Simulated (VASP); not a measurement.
```xyz
4
Lattice="3.8736 0.0000 0.0000 -1.9368 3.3546 0.0000 0.0000 0.0000 6.7088" Properties=species:S:1:pos:R:3 pbc="T T T"
Na     0.0000     0.0000     0.0000
Na     0.0000     0.0000     3.3544
Cl     0.0000     2.2364     1.6772
Cl     1.9368     1.1182     5.0316
```

Calculation: r2SCAN meta-GGA, VASP's PBE PAW potentials (set 64) (plane waves; VASP). Numerical set-up: 400 eV cut-off, 7×7×4 Γ-centred mesh, tetrahedra with Blöchl corrections, potentials Na_pv Cl.

The cores are frozen, which limits the accuracy of field gradients.

Problem. Give the principal components of the electric field gradient (V/Å²) and the asymmetry η at each nucleus.

Solution. 
```
atom   Vxx   Vyy   Vzz     η
----  ----  ----  ----  ----
Na1    0.3   0.3  -0.5  0.02
Na2    0.3   0.3  -0.5  0.02
Cl3   -4.8  -4.8   9.7  0.00
Cl4   -4.8  -4.8   9.7  0.00
```

Every nucleus lies on a threefold axis, so η is zero by symmetry; the 0.02 at Na is numerical noise.

The structure was generated: NaCl was put into the NiAs type (P6_3/mmc), which need not be its known phase. It was relaxed first, which changed the volume by -7 %.
